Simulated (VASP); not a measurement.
OSZICAR of a VASP run on SnGe43H16:

**OSZICAR**
```
       N       E                     dE             d eps       ncg     rms          rms(c)
DAV:   1    -0.245556344572E+03   -0.24556E+03   -0.46866E-06  1316   0.239E-02    0.332E-03
DAV:   2    -0.245556340933E+03    0.36388E-05   -0.77030E-06  1316   0.344E-02    0.248E-03
DAV:   3    -0.245556339403E+03    0.15300E-05   -0.76658E-07  1164   0.122E-02    0.531E-04
DAV:   4    -0.245556339487E+03   -0.84314E-07   -0.82521E-07   988   0.186E-03
   1 F= -.24555634E+03 E0= -.24555634E+03  d E =-.459792E-08
```

Task: Which electronic solver shows in the log?

Result: It is blocked Davidson (ALGO = Normal, or the opening steps of other solvers). The INCAR had ALGO = Normal.

Task: Can the final energy be trusted as converged?

Result: The calculation finished and met its thresholds. It stopped with EDIFF = 1E-6, NELM = 100 (PBE GGA, plane waves, VASP's PBE PAW potentials (set 64)).

The cell is a thin slab with vacuum, built from Ge (diamond).
